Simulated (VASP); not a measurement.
Method: LDA (Ceperley-Alder, Perdew-Zunger), VASP's LDA PAW potentials (set 64) (plane waves; VASP 6.6.1).

The input files of a VASP run:

INCAR:
```
SYSTEM  =  KF
PREC  =  Accurate; ENCUT  =  620; LREAL  =  .False.
LASPH  =  .True.
EDIFF  =  1E-6; NELM  =  100; ALGO  =  Normal
ISMEAR  =  0; SIGMA  =  0.05
IBRION  =  2; NSW  =  40; ISIF  =  3
EDIFFG  =  -0.02; PSTRESS  =  200
LWAVE  =  .False.; LCHARG  =  .False.
```

**KPOINTS**
```
Automatic mesh
0
Gamma
9 9 9
0 0 0
```

File POSCAR:
```
KF
1
    0.0000000000     2.4554541475     2.4554541475
    2.4554541475     0.0000000000     2.4554541475
    2.4554541475     2.4554541475     0.0000000000
K F
1 1
Direct
  0.0000000000   0.0000000000   0.0000000000
  0.5000000000   0.5000000000   0.5000000000
```

POTCAR, in this order: K_sv F (LDA.64 set). Program: vasp_std.

Energy and stress use the plane-wave basis of the starting cell.

Task: What does the run give for the energy per atom (σ→0), volume per atom?

Result: 
The energy per atom (σ→0) is -4.350 eV/atom and the volume per atom is 13.53 Å³/atom.

OSZICAR:
```
...
DAV:   2    -0.873351552600E+01    0.24351E+00   -0.91633E-01   932   0.103E+01    0.106E+00
DAV:   3    -0.870285817493E+01    0.30657E-01   -0.56857E-02  1364   0.318E+00    0.111E+00
DAV:   4    -0.869936190197E+01    0.34963E-02   -0.14270E-02  1492   0.108E+00    0.814E-01
DAV:   5    -0.870009786683E+01   -0.73596E-03   -0.16183E-03  1288   0.278E-01    0.155E-01
DAV:   6    -0.870023225266E+01   -0.13439E-03   -0.52676E-04  1428   0.173E-01    0.296E-02
DAV:   7    -0.870023102772E+01    0.12249E-05   -0.10317E-05   940   0.371E-02    0.339E-03
DAV:   8    -0.870023093126E+01    0.96458E-07   -0.55238E-07   640   0.885E-03
   3 F= -.53228802E+01 E0= -.53228802E+01  d E =-.857327E-01
```

The compound is KF in the rock salt structure. This run relaxes it under an external pressure of 20 GPa. Symmetry was kept, so distortions that lower it aren't found.
